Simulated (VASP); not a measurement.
Output of a VASP run:

**OUTCAR**
```


   1 f  =   16.128036 THz   101.335438 2PiTHz  537.973370 cm-1    66.700167 meV

   2 f  =   16.128036 THz   101.335438 2PiTHz  537.973370 cm-1    66.700167 meV

   3 f  =   16.128036 THz   101.335438 2PiTHz  537.973370 cm-1    66.700167 meV

   4 f/i=    0.001586 THz     0.009965 2PiTHz    0.052901 cm-1     0.006559 meV

   5 f/i=    0.001586 THz     0.009965 2PiTHz    0.052901 cm-1     0.006559 meV

   6 f/i=    0.001586 THz     0.009965 2PiTHz    0.052901 cm-1     0.006559 meV

 ELASTIC MODULI CONTR FROM IONIC RELAXATION (kBar)
 Direction    XX          YY          ZZ          XY          YZ          ZX
 --------------------------------------------------------------------------------
 XX           0.0000      0.0000      0.0000      0.0000      0.0000      0.0000
 YY           0.0000      0.0000      0.0000      0.0000      0.0000      0.0000
 ZZ           0.0000      0.0000      0.0000      0.0000      0.0000      0.0000
 XY           0.0000      0.0000      0.0000      0.0000      0.0000      0.0000
 YZ           0.0000      0.0000      0.0000      0.0000      0.0000      0.0000
 ZX           0.0000      0.0000      0.0000      0.0000      0.0000      0.0000
 --------------------------------------------------------------------------------
```
(Selected blocks of OUTCAR.)

File POSCAR:
```
TaC
1
    0.0000000000     2.2300000000     2.2300000000
    2.2300000000     0.0000000000     2.2300000000
    2.2300000000     2.2300000000     0.0000000000
Ta C
1 1
Direct
  0.0000000000   0.0000000000   0.0000000000
  0.5000000000   0.5000000000   0.5000000000
```

Q: Reconstruct the remaining input files.

A: This is not unique; one that fits is the input of the run itself, LDA (Ceperley-Alder, Perdew-Zunger), plane waves, VASP's LDA PAW potentials (set 64).

**INCAR**
```
NELM  =  100   # most electronic steps
LMAXMIX  =  6
ENCUT  =  400   # plane-wave cut-off (eV)
LREAL  =  .False.
ISIF  =  2   # forces and stress, cell fixed
LWAVE  =  .False.
PREC  =  Accurate
IBRION  =  8
ALGO  =  Normal   # blocked Davidson
ISMEAR  =  0   # Gaussian
SIGMA  =  0.1   # width (eV)
NSW  =  1
LASPH  =  .True.
LCHARG  =  .False.
SYSTEM  =  TaC
EDIFF  =  1E-8   # SCF stop (eV)
LEPSILON  =  .False.
```

**KPOINTS**
```
Automatic mesh
0
Gamma
17 17 17
0 0 0
```

POTCAR, in this order: Ta_pv C (LDA.64 set). Program: vasp_std.

At this cut-off the stress carries a Pulay error, which pulls relaxed volumes low.

The structure is a typed TaC crystal (Fm-3m). The cell was not relaxed at this level. The run is one of a series of settings (EDIFF = 1E-8, IBRION = 8, LEPSILON = .FALSE., NSW = 1 against the base run), some of them coarse on purpose. The electron count is odd and the run is not spin-polarised, which forces a metal.
